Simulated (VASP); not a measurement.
# CuRuO2 (P1) in VASP: density of states with PBE

Aim: the density of states of CuRuO2 with PBE.

All numbers are computed with VASP 6.6.1; they aren't measurements. Logs are shortened: lines on timing, memory, paths and dates and some standing lists are left out, and cuts for length are marked.

## Step 1: The structure

The typed cell holds 4 atoms: a = 3.196 Å, b = 3.264 Å, c = 5.350 Å, α = 106.38°, β = 106.51°, γ = 60.39°.

The cell was built by a generator and needn't be a form met in nature.

## Step 2: Density of states, PBE

POSCAR

```
CuRuO2
1.0
    1.5907560000      2.7719170000      0.0263290000
   -1.6581850000      2.8108480000      0.0339780000
    0.0104870000     -1.8063440000      5.0355060000
Cu Ru O
1 1 2
Direct
    0.0987100000      0.9101380000      0.0072810000
    0.4911170000      0.4352710000      0.4976640000
    0.0744000000      0.1014350000      0.3114260000
    0.8863790000      0.9196660000      0.6628480000
```

INCAR.step1

```
SYSTEM = CuRuO2
PREC = Accurate ; ENCUT = 520
EDIFF = 1E-6 ; ISMEAR = -1
SIGMA = 0.1 ; LREAL = .FALSE.
LASPH = .TRUE. ; NELM = 100
ALGO = Normal ; ISIF = 2
LWAVE = .FALSE. ; LCHARG = .TRUE.
LMAXMIX = 4 ; GGA = PE
NBANDS = 26
```

KPOINTS.step1

```
Automatic mesh
0
Gamma
  7 6 4
  0.5 0.5 0
```

INCAR.step2

```
SYSTEM = CuRuO2
PREC = Accurate ; ENCUT = 520
EDIFF = 1E-6 ; ISMEAR = -5
SIGMA = 0.1 ; LREAL = .FALSE.
LASPH = .TRUE. ; NELM = 100
ALGO = Normal ; ISIF = 2
LWAVE = .FALSE. ; LCHARG = .FALSE.
LMAXMIX = 4 ; GGA = PE
LORBIT = 11 ; NBANDS = 26
NEDOS = 2001 ; ICHARG = 11
```

KPOINTS.step2

```
Automatic mesh
0
G
  11 9 6
  0 0 0
```

Potentials or basis: VASP PAW PBE potentials, release 64 (Cu, Ru_pv, O).

Run with:

```bash
> cat potpaw_PBE.64/Cu/POTCAR potpaw_PBE.64/Ru_pv/POTCAR potpaw_PBE.64/O/POTCAR > POTCAR
> cp INCAR.step1 INCAR
> cp KPOINTS.step1 KPOINTS
> mpirun -np 1 vasp_std > vasp.out
> cp INCAR.step2 INCAR
> cp KPOINTS.step2 KPOINTS
> mpirun -np 1 vasp_std > vasp.out
```

OUTCAR:

```text
SYSTEM = CuRuO2
   PREC = Accurate
   ENCUT = 520
   EDIFF = 1E-6
   ISMEAR = -5
   LREAL = .FALSE.
   LASPH = .TRUE.
   NELM = 100
   ISIF = 2
   GGA = PE
   LORBIT = 11
   ICHARG = 11

 ion  position               nearest neighbor table
   1  0.099  0.910  0.007-   3 1.58   4 1.78   2 3.01   2 3.02   2 3.06
   2  0.491  0.435  0.498-   4 1.82   3 2.01   3 2.02   4 2.04   3 2.26   4 2.33   1 3.01   1 3.02
                             1 3.06
   3  0.074  0.101  0.311-   1 1.58   2 2.01   2 2.02   2 2.26
   4  0.886  0.920  0.663-   1 1.78   2 1.82   2 2.04   2 2.33

  LATTYP: Found a triclinic cell.
 ALAT       =     3.1960478286
 B/A-ratio  =     1.0211607734
 C/A-ratio  =     1.6883835411
 COS(alpha) =     0.0131116187
 COS(beta)  =     0.3106131196
 COS(gamma) =     0.4941642141

  Lattice vectors:

 A1 = (   1.5907560000,   2.7719170000,   0.0263290000)
 A2 = (  -1.6581850000,   2.8108480000,   0.0339780000)
 A3 = (   1.6012430000,   0.9655730000,   5.0618350000)

Analysis of symmetry for initial positions (statically):
=====================================================================
 Subroutine PRICEL returns:
 Original cell was already a primitive cell.

 Routine SETGRP: Setting up the symmetry group for a
 triclinic supercell.

 Subroutine GETGRP returns: Found  1 space group operations
 (whereof  1 operations were pure point group operations)
 out of a pool of  2 trial point group operations.

The static configuration has the point symmetry C_1 .

Analysis of symmetry for dynamics (positions and initial velocities):
=====================================================================
 Subroutine PRICEL returns:
 Original cell was already a primitive cell.

 Routine SETGRP: Setting up the symmetry group for a
 triclinic supercell.

 Subroutine GETGRP returns: Found  1 space group operations
 (whereof  1 operations were pure point group operations)
 out of a pool of  2 trial point group operations.

The dynamic configuration has the point symmetry C_1 .

 Subroutine INISYM returns: Found  1 space group operations
 (whereof  1 operations are pure point group operations),
 and found     1 'primitive' translations

----------------------------------------------------------------------------------------

                                     Primitive cell

  volume of cell :      45.8373

  direct lattice vectors                    reciprocal lattice vectors
     1.590756000  2.771917000  0.026329000     0.310127807  0.182169518  0.064702238
    -1.658185000  2.810848000  0.033978000    -0.305549570  0.174748233  0.063322280
     0.010487000 -1.806344000  5.035506000     0.000440196 -0.002131650  0.197824189

  length of vectors
     3.196047829  3.263678673  5.349701795     0.365446809  0.357641155  0.197836163

  position of ions in fractional coordinates (direct lattice)
     0.098710000  0.910138000  0.007281000
     0.491117000  0.435271000  0.497664000
     0.074400000  0.101435000  0.311426000
     0.886379000  0.919666000  0.662848000

  ion indices of the primitive-cell ions
   primitive index   ion index
                 1           1
                 2           2
                 3           3
                 4           4

----------------------------------------------------------------------------------------

 KPOINTS: Automatic mesh

Automatic generation of k-mesh.
 Grid dimensions read from file:
 generate k-points for:   11    9    6

 Generating k-lattice:

  Cartesian coordinates                     Fractional coordinates (reciprocal lattice)
     0.028193437  0.016560865  0.005882022     0.090909091 -0.000000000  0.000000000
    -0.033949952  0.019416470  0.007035809    -0.000000000  0.111111111  0.000000000
     0.000073366 -0.000355275  0.032970698     0.000000000  0.000000000  0.166666667

  Length of vectors
     0.033222437  0.039737906  0.032972694

  Shift w.r.t. Gamma in fractional coordinates (k-lattice)
     0.000000000  0.000000000  0.000000000

 TETIRR: Found   1780 inequivalent tetrahedra from     3564

 Subroutine IBZKPT returns following result:
 ===========================================

 Found    298 irreducible k-points:

 Following reciprocal coordinates:
            Coordinates               Weight
  0.000000  0.000000  0.000000      1.000000
  0.090909 -0.000000  0.000000      2.000000
  0.181818 -0.000000  0.000000      2.000000
  0.272727 -0.000000  0.000000      2.000000
  0.363636 -0.000000  0.000000      2.000000
  0.454545  0.000000 -0.000000      2.000000
[... 16 lines left out ...]
  0.454545  0.222222 -0.000000      2.000000
 -0.454545  0.222222  0.000000      2.000000
 [... further k-points ...]
   k-points           NKPTS =    298   k-points in BZ     NKDIM =    298   number of bands    NBANDS=     26
   number of dos      NEDOS =   2001   number of ions     NIONS =      4
   total plane-waves  NPLWV =  23040
   dimension x,y,z NGX =    24 NGY =   24 NGZ =   40
   dimension x,y,z NGXF=    48 NGYF=   48 NGZF=   80
   ions per type =               1   1   2
   NGX,Y,Z   is equivalent  to a cutoff of  12.48, 12.23, 12.43 a.u.
   NGXF,Y,Z  is equivalent  to a cutoff of  24.97, 24.45, 24.86 a.u.
 SYSTEM =  CuRuO2
   PREC   = accura    normal or accurate (medium, high low for compatibility)
   ISTART =      0    job   : 0-new  1-cont  2-samecut
   ICHARG =     11    charge: 1-file 2-atom 10-const
   ISPIN  =      1    spin polarized calculation?
   LNONCOLLINEAR =      F non collinear calculations
   LSORBIT =      F    spin-orbit coupling
   LASPH  =      T    aspherical Exc in radial PAW
   ENCUT  =  520.0 eV  38.22 Ry    6.18 a.u.   5.94  6.07  9.95*2*pi/ulx,y,z
   NELM   =    100;   NELMIN=  2; NELMDL=  0     # of ELM steps
   EDIFF  = 0.1E-05   stopping-criterion for ELM
   LREAL  =      F    real-space projection
   EDIFFG = 0.1E-04   stopping-criterion for IOM
   NSW    =      0    number of steps for IOM
   IBRION =     -1    ionic relax: 0-MD 1-quasi-New 2-CG
   NFREE  =      0    steps in history (QN), initial steepest desc. (CG)
   ISIF   =      2    stress and relaxation
   ISYM   =      2    0-nonsym 1-usesym 2-fastsym
   POTIM  = 0.5000    time-step for ionic-motion
   TEBEG  =    0.0;   TEEND  =   0.0 temperature during run
   PSTRESS=    0.0 pullay stress
   NELECT =      37.0000    total number of electrons
   NUPDOWN=      -1.0000    fix difference up-down
   EMIN   =  10.00;   EMAX   =-10.00  energy-range for DOS
   EFERMI =   0.00;   METHOD = LEGACY
   ISMEAR =    -5;   SIGMA  =   0.10  broadening in eV -4-tet -1-fermi 0-gaus
   EFERMI_NEDOS =   21; number of points for ismear=-14 and -15
   IALGO  =     38    algorithm
   IMIX   =      4    mixing-type and parameters
     AMIX     =   0.40;   BMIX     =  1.00
     AMIX_MAG =   1.60;   BMIX_MAG =  1.00
  volume/ion in A,a.u.               =      11.46        77.33
  Fermi-wavevector in a.u.,A,eV,Ry     =   1.524295  2.880500 31.612811  2.323476
  Thomas-Fermi vector in A             =   2.632622
   LORBIT       =     11    0 simple, 1 ext, 2 COOP (PROOUT), +10 PAW based schemes
   GGA     = PE    functional components
   LHFCALC =     F    Hartree Fock is set to
   AEXX    =    0.0000 exact exchange contribution
   IVDW    =     0    specifies the selected vdW correction
   LEPSILON=     F    determine dielectric tensor
   LRPA    =     F    only Hartree local field effects (RPA)
 non-spin polarized calculation
 Fermi weights with tetrahedron method with Bloechl corrections
  energy-cutoff  :      520.00
  volume of cell :       45.84
 maximum number of plane-waves:      1253

 number of electron      37.0000001 magnetization

 Free energy of the ion-electron system (eV)
  ---------------------------------------------------
  ext. energy  EPLUGINS =         0.00000000
  ---------------------------------------------------
  free energy    TOTEN  =       -23.23478509 eV

  energy without entropy =      -23.23478509  energy(sigma->0) =      -23.23478509

 E-fermi :   7.3203     XC(G=0): -11.7714

 val. band max:        7.3459303939   @ k =   0.2727   0.1111   0.3333
 cond. band min:       7.3119268532   @ k =  -0.0000  -0.2222   0.1667
 fundamental gap:     -0.0340035406
 Fermi energy:         7.3203323898

 k-point     1 :       0.0000    0.0000    0.0000
  band No.  band energies     occupation
      1     -36.1090      2.00000
      2     -35.7759      2.00000
      3     -35.6903      2.00000
      4     -14.1357      2.00000
      5     -12.4877      2.00000
      6      -1.9795      2.00000
[... 18 lines left out ...]
     25      18.0535      0.00000
     26      20.7417      0.00000

 k-point     2 :       0.0909   -0.0000    0.0000
  band No.  band energies     occupation
      1     -36.1199      2.00000
      2     -35.7824      2.00000
      3     -35.6890      2.00000
      4     -14.0643      2.00000
      5     -12.5207      2.00000
      6      -1.9039      2.00000
[... 18 lines left out ...]
     25      18.0547      0.00000
     26      20.1435      0.00000

 k-point     3 :       0.1818   -0.0000    0.0000
  band No.  band energies     occupation
      1     -36.1498      2.00000
      2     -35.7996      2.00000
      3     -35.6851      2.00000
      4     -13.8702      2.00000
      5     -12.6082      2.00000
      6      -1.6987      2.00000
[... 572 lines left out ...]
 k-point    23 :       0.4545    0.2222   -0.0000
  band No.  band energies     occupation
      1     -36.1885      2.00000
      2     -35.8873      2.00000
      3     -35.6727      2.00000
      4     -13.3962      2.00000
      5     -12.7816      2.00000
      6      -1.3445      2.00000
[... 18 lines left out ...]
     25      17.1046      0.00000
     26      18.2149      0.00000

 k-point    24 :      -0.4545    0.2222    0.0000
  band No.  band energies     occupation
      1     -36.2244      2.00000
      2     -35.8826      2.00000
      3     -35.6701      2.00000
      4     -13.2677      2.00000
      5     -12.8151      2.00000
      6      -1.0914      2.00000
[... 18 lines left out ...]
     25      17.2743      0.00000
     26      17.8954      0.00000

 [... further k-points ...]

------------------------ aborting loop because EDIFF is reached ----------------------------------------

  FORCE on cell =-STRESS in cart. coord.  units (eV):
  Direction    XX          YY          ZZ          XY          YZ          ZX
  --------------------------------------------------------------------------------------
  -------------------------------------------------------------------------------------
  Total        5.3267005      1.5465853     17.2693801     -0.9605770     -2.2995497     -0.4127043
  in kB      186.1872514     54.0586910    603.6266532    -33.5756044    -80.3774921    -14.4254932
  external PRESSURE =     281.2908652 kB  Pullay stress =       0.0000000 kB

 VOLUME and BASIS-vectors are now :
 -----------------------------------------------------------------------------
  energy-cutoff  :      520.00
  volume of cell :       45.84
      direct lattice vectors                 reciprocal lattice vectors
     1.590756000  2.771917000  0.026329000     0.310127807  0.182169518  0.064702238
    -1.658185000  2.810848000  0.033978000    -0.305549570  0.174748233  0.063322280
     0.010487000 -1.806344000  5.035506000     0.000440196 -0.002131650  0.197824189

 POSITION                                       TOTAL-FORCE (eV/Angst)
 -----------------------------------------------------------------------------------
     -1.35208      2.81872      0.07019         0.919716      0.269116     -6.176347
      0.06471      1.68586      2.53371        -3.650125      3.254829     -1.402511
     -0.04658     -0.07119      1.57359        -0.253930     -0.748827      7.124693
     -0.10801      3.84468      3.39236         2.984338     -2.775119      0.454164
 -----------------------------------------------------------------------------------
    total drift:                               -0.000453     -0.004850      0.004525

  FREE ENERGIE OF THE ION-ELECTRON SYSTEM (eV)
  ---------------------------------------------------
  free  energy   TOTEN  =       -23.2347850889 eV

  energy  without entropy=      -23.2347850889  energy(sigma->0) =      -23.23478509

 total charge

# of ion       s       p       d       tot
------------------------------------------
    1        0.548   0.527   9.262  10.337
    2        0.306   6.264   6.022  12.592
    3        1.562   3.525   0.000   5.087
    4        1.559   3.502   0.000   5.060
--------------------------------------------------
tot          3.974  13.818  15.284  33.076
```

It took 2.8 min on 1 thread of Intel Xeon Platinum 8488C (Sapphire Rapids), shared host; peak memory 0.43 GiB.

Results:

```yaml
Valence_electrons_inside_the_program's_atomic_spheres: Cu 10.34; Ru 12.59; O 5.09, 5.06
```

States per cell in windows of 0.5 eV (zero at the Fermi level; states under -8 eV left out):
```csv
from (eV),total,Cu1_d,Ru2_d,O4_p,O3_p,Cu1_p,Cu1_s
-8.0,2.30,0.19,0.43,0.47,0.60,0.06,0.02
-7.5,1.36,0.12,0.26,0.29,0.37,0.03,0.01
-7.0,1.54,0.17,0.18,0.40,0.36,0.05,0.01
-6.5,1.50,0.18,0.16,0.42,0.34,0.05,0.01
-6.0,1.56,0.25,0.12,0.47,0.33,0.04,0.01
-5.5,1.37,0.22,0.08,0.42,0.31,0.05,0.01
-5.0,0.00,0.00,0.00,0.00,0.00,0.00,0.00
-4.5,0.12,0.05,0.01,0.01,0.01,0.00,0.01
-4.0,0.55,0.30,0.05,0.02,0.02,0.00,0.04
-3.5,1.69,1.29,0.10,0.02,0.02,0.01,0.03
-3.0,4.33,3.51,0.36,0.05,0.08,0.01,0.02
-2.5,2.18,1.42,0.31,0.08,0.13,0.02,0.04
-2.0,1.19,0.71,0.13,0.07,0.10,0.01,0.05
-1.5,1.46,0.18,0.98,0.04,0.06,0.01,0.02
-1.0,1.35,0.13,0.93,0.05,0.07,0.01,0.03
-0.5,2.20,0.16,1.43,0.18,0.12,0.02,0.04
0.0,0.99,0.09,0.60,0.09,0.07,0.01,0.02
0.5,0.08,0.01,0.05,0.00,0.00,0.00,0.00
1.0,1.04,0.06,0.58,0.06,0.06,0.03,0.02
1.5,1.10,0.07,0.59,0.09,0.09,0.02,0.01
2.0,1.10,0.06,0.56,0.11,0.12,0.03,0.01
2.5,0.59,0.04,0.25,0.07,0.06,0.02,0.01
3.0,0.74,0.06,0.21,0.08,0.08,0.06,0.01
3.5,1.20,0.11,0.27,0.14,0.14,0.11,0.01
4.0,0.14,0.01,0.02,0.01,0.02,0.01,0.00
4.5,0.01,0.00,0.00,0.00,0.00,0.00,0.00
5.0,0.19,0.01,0.01,0.01,0.01,0.02,0.01
5.5,0.45,0.04,0.03,0.02,0.02,0.05,0.02
6.0,0.46,0.04,0.03,0.03,0.03,0.04,0.02
6.5,0.51,0.03,0.03,0.03,0.03,0.04,0.02
7.0,0.32,0.02,0.02,0.02,0.02,0.03,0.01
7.5,0.10,0.00,0.01,0.01,0.01,0.01,0.00
```

Caveat: the k mesh is coarse (spacing up to 0.37 Å⁻¹), so the values aren't converged; an odd number of electrons without spin polarisation forces a metal; a magnetic or distorted state may lie lower; the run has no spin polarisation; semilocal functionals often make such compounds metallic where correlation or magnetic order opens a gap, which also shifts bond lengths; tetrahedron occupations give inexact forces and stress in metals.
